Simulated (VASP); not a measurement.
Set up this calculation in VASP 6.6.1, as the native input.

```
Task                   : single point
Functional             : LDA
Potentials or basis    : VASP PAW LDA potentials, release 64 (Ac, Cu, O)
Cutoff                 : 520 eV
k mesh                 : 5 × 5 × 5
Occupations            : gaussian, width 0.05 eV
Spin                   : collinear spin, typed start
Starting moments       : [0.0, 2.0, 0.0, 0.0, 0.0] μB
Dipole correction      : no
Further INCAR settings : ALGO = Normal; EDIFF = 1e-07; NBANDS = 32
```

The structure of AcCuO3 lies in POSCAR:

```
AcCuO3
1.0
    3.8505772130      0.0000000000      0.0000000000
    0.0000000000      3.8505772130      0.0000000000
    0.0000000000      0.0000000000      3.8505772130
Ac Cu O
1 1 3
Direct
    0.0000000000      0.0000000000      0.0000000000
    0.5000000000      0.5000000000      0.5000000000
    0.5000000000      0.5000000000      0.0000000000
    0.5000000000      0.0000000000      0.5000000000
    0.0000000000      0.5000000000      0.5000000000
```

The cell comes from a database or a generator and needn't be the stable form of this composition.

The input as run:

INCAR

```
PREC = Accurate ; ENCUT = 520
EDIFF = 1E-7 ; ISMEAR = 0
SIGMA = 0.05 ; LREAL = F
LASPH = T ; NELM = 150
ALGO = Normal ; ISIF = 2
LWAVE = F ; LCHARG = F
ISPIN = 2 ; MAGMOM = 0 2 0 0 0
LORBIT = 11 ; LMAXMIX = 6
GGA = CA ; NBANDS = 32
```

KPOINTS

```
Automatic mesh
0
Gamma
  5 5 5
```

Potentials or basis: VASP PAW LDA potentials, release 64 (Ac, Cu, O).

Run with:

```bash
$ cat potpaw_LDA.64/Ac/POTCAR potpaw_LDA.64/Cu/POTCAR potpaw_LDA.64/O/POTCAR > POTCAR
$ mpirun -np 1 vasp_std > vasp.out
```

It gave:

```
Pressure                                              : 0.9 GPa
Band gap on the k mesh                                : none (metal or under the smearing width)
Net moment                                            : 0.40 μB per cell
Site moments                                          : Ac -0.00; Cu +0.18; O +0.07 μB
Valence electrons inside the program's atomic spheres : Ac 8.33; Cu 10.07; O 4.97
```

Caveat: spin-orbit coupling is left out, which moves the levels of the heavy elements; semilocal functionals often make such compounds metallic where correlation or magnetic order opens a gap, which also shifts bond lengths.

It took 71 s on 1 thread of AMD EPYC 7R43 64-Core Processor (Zen 3) (shared host), peak memory 0.15 GiB.
